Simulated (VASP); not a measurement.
Method: PBE GGA with spin-orbit coupling, VASP's PBE PAW potentials (set 64) (plane waves; VASP).

VASP input:

**KPOINTS**
```
Automatic mesh
0
Gamma
5 5 5
0 0 0
```

File POSCAR:
```
SiMo3
4.88970
  1.0000000000   0.0000000000   0.0000000000
  0.0000000000   1.0000000000   0.0000000000
  0.0000000000   0.0000000000   1.0000000000
Si Mo
2 6
direct
  0.5000000000   0.5000000000   0.5000000000
  0.0000000000   0.0000000000   0.0000000000
  0.0000000000   0.5000000000   0.2500000000
  0.0000000000   0.5000000000   0.7500000000
  0.2500000000   0.0000000000   0.5000000000
  0.7500000000   0.0000000000   0.5000000000
  0.5000000000   0.2500000000   0.0000000000
  0.5000000000   0.7500000000   0.0000000000
```

INCAR:
```
SYSTEM=SiMo3
PREC=Accurate; ENCUT=300; LREAL=.False.
LASPH=.True.
EDIFF=1E-6; NELM=100; ALGO=Normal
LMAXMIX=4
ISMEAR=-1; SIGMA=0.136
GGA=PE; GGA_COMPAT=.False.
MAGMOM=0.0 0.0 0.0 0.0 0.0 0.0 0.0 0.0 0.0 0.0 0.0 0.0 0.0 0.0 0.0 0.0 0.0 0.0 0.0 0.0 0.0 0.0 0.0 0.0
LSORBIT=.True.; LNONCOLLINEAR=.True.
ISIF=2
LWAVE=.False.; LCHARG=.False.; LORBIT=11
```

POTCAR, in this order: Si Mo_sv (PBE.64 set). Program: vasp_ncl.

The run wrote:

File OSZICAR:
```
       N       E                     dE             d eps       ncg     rms          rms(c)
DAV:   1     0.829057585704E+03    0.82906E+03   -0.42477E+04  2416   0.115E+03
DAV:   2    -0.434212128121E+02   -0.87248E+03   -0.84656E+03  2474   0.434E+02
DAV:   3    -0.828193447838E+02   -0.39398E+02   -0.38179E+02  2842   0.818E+01
DAV:   4    -0.837698980842E+02   -0.95055E+00   -0.93556E+00  2632   0.103E+01
DAV:   5    -0.837964121982E+02   -0.26514E-01   -0.26351E-01  2752   0.156E+00    0.418E+01
DAV:   6    -0.800852534327E+02    0.37112E+01   -0.13573E+01  2410   0.169E+01    0.119E+01
DAV:   7    -0.798076356950E+02    0.27762E+00   -0.92697E-01  2752   0.409E+00    0.361E+00
DAV:   8    -0.797588538125E+02    0.48782E-01   -0.77060E-02  2540   0.964E-01    0.158E+00
DAV:   9    -0.797557095068E+02    0.31443E-02   -0.74688E-03  2704   0.318E-01    0.424E-01
DAV:  10    -0.797552800483E+02    0.42946E-03   -0.26146E-03  2514   0.173E-01    0.188E-01
DAV:  11    -0.797553067467E+02   -0.26698E-04   -0.34417E-04  2600   0.104E-01    0.631E-02
DAV:  12    -0.797553051407E+02    0.16060E-05   -0.94401E-06  2400   0.127E-02    0.146E-02
DAV:  13    -0.797553022166E+02    0.29241E-05   -0.35182E-06  2520   0.109E-02    0.222E-03
DAV:  14    -0.797553021840E+02    0.32614E-07   -0.92777E-08  1496   0.135E-03
   1 F= -.79755302E+02 E0= -.79649170E+02  d E =-.212264E+00  mag=     0.0000     0.0000     0.0000
```

**OUTCAR**
```
------------------------ aborting loop because EDIFF is reached ----------------------------------------
  FORCE on cell =-STRESS in cart. coord.  units (eV):
  Direction    XX          YY          ZZ          XY          YZ          ZX
  --------------------------------------------------------------------------------------
  Total        1.7722437      1.7722437      1.7722437      0.0000000      0.0000000     -0.0000000
  in kB       24.2877556     24.2877556     24.2877556      0.0000000      0.0000000     -0.0000000
  external PRESSURE =      24.2877556 kB  Pullay stress =       0.0000000 kB
  volume of cell :      116.91
      direct lattice vectors                 reciprocal lattice vectors
     4.889700000  0.000000000  0.000000000     0.204511524  0.000000000  0.000000000
     0.000000000  4.889700000  0.000000000     0.000000000  0.204511524  0.000000000
     0.000000000  0.000000000  4.889700000     0.000000000  0.000000000  0.204511524
 POSITION                                       TOTAL-FORCE (eV/Angst)
 -----------------------------------------------------------------------------------
      2.44485      2.44485      2.44485        -0.000000     -0.000000     -0.000000
      0.00000      0.00000      0.00000        -0.000000     -0.000000     -0.000000
      0.00000      2.44485      1.22243        -0.000000      0.000000      0.000000
      0.00000      2.44485      3.66728        -0.000000      0.000000      0.000000
      1.22243      0.00000      2.44485        -0.000000     -0.000000     -0.000000
      3.66728      0.00000      2.44485         0.000000      0.000000     -0.000000
      2.44485      1.22243      0.00000        -0.000000      0.000000     -0.000000
      2.44485      3.66728      0.00000         0.000000     -0.000000      0.000000
 -----------------------------------------------------------------------------------
    total drift:                                0.000000      0.000000     -0.000000
  FREE ENERGIE OF THE ION-ELECTRON SYSTEM (eV)
  ---------------------------------------------------
  free  energy   TOTEN  =       -79.7553021840 eV

  energy  without entropy=      -79.5430377522  energy(sigma->0) =      -79.64916997

 total charge

# of ion       s       p       d       tot
------------------------------------------
    1        0.711   0.900   0.000   1.611
    2        0.711   0.900   0.000   1.611
    3        2.334   6.198   4.074  12.605
    4        2.334   6.198   4.074  12.605
    5        2.334   6.198   4.074  12.605
    6        2.334   6.198   4.074  12.605
    7        2.334   6.198   4.074  12.605
    8        2.334   6.198   4.074  12.605
--------------------------------------------------
tot         15.424  38.986  24.442  78.852

 magnetization (x)

# of ion       s       p       d       tot
------------------------------------------
    1        0.000  -0.000   0.000  -0.000
    2       -0.000  -0.000   0.000  -0.000
    3       -0.000  -0.000   0.000   0.000
    4       -0.000  -0.000  -0.000  -0.000
    5       -0.000   0.000   0.000  -0.000
    6       -0.000   0.000   0.000   0.000
    7       -0.000   0.000  -0.000  -0.000
    8       -0.000   0.000  -0.000  -0.000
--------------------------------------------------
tot         -0.000   0.000  -0.000  -0.000

 magnetization (y)

# of ion       s       p       d       tot
------------------------------------------
    1       -0.000  -0.000   0.000  -0.000
    2        0.000   0.000   0.000   0.000
    3       -0.000  -0.000  -0.000  -0.000
    4       -0.000  -0.000   0.000   0.000
    5        0.000   0.000   0.000   0.000
    6        0.000   0.000   0.000   0.000
    7        0.000   0.000   0.000   0.000
    8        0.000   0.000   0.000   0.000
--------------------------------------------------
tot         -0.000  -0.000  -0.000  -0.000

 magnetization (z)

# of ion       s       p       d       tot
------------------------------------------
    1       -0.000  -0.000   0.000  -0.000
    2       -0.000   0.000   0.000  -0.000
    3        0.000   0.000   0.000   0.000
    4        0.000   0.000   0.000   0.000
    5       -0.000  -0.000   0.000  -0.000
    6       -0.000  -0.000   0.000   0.000
    7       -0.000   0.000  -0.000  -0.000
    8       -0.000   0.000   0.000   0.000
--------------------------------------------------
tot         -0.000  -0.000   0.000   0.000

 Ion:    1  E_soc:     -0.0006146

 Ion:    2  E_soc:     -0.0006146

 Ion:    3  E_soc:     -0.2019649

 Ion:    4  E_soc:     -0.2019649

 Ion:    5  E_soc:     -0.2019649

 Ion:    6  E_soc:     -0.2019649

 Ion:    7  E_soc:     -0.2019649

 Ion:    8  E_soc:     -0.2019649
```
(Selected blocks of OUTCAR.)

At this cut-off the stress carries a Pulay error, which pulls relaxed volumes low.

The structure comes from a computed database's SiMo3 entry (Pm-3n); how it stands against other phases isn't given here. The cell was not relaxed at this level. The run is one of a series of settings (GGA_COMPAT = .FALSE., LNONCOLLINEAR = .TRUE., LSORBIT = .TRUE., MAGMOM = 0.0 0.0 0.0 0.0 0.0 0.0 0.0 0.0 0.0 0.0 0.0 0.0 0.0 0.0 0.0 0.0 0.0 0.0 0.0 0.0 0.0 0.0 0.0 0.0, program vasp_ncl against the base run), some of them coarse on purpose.
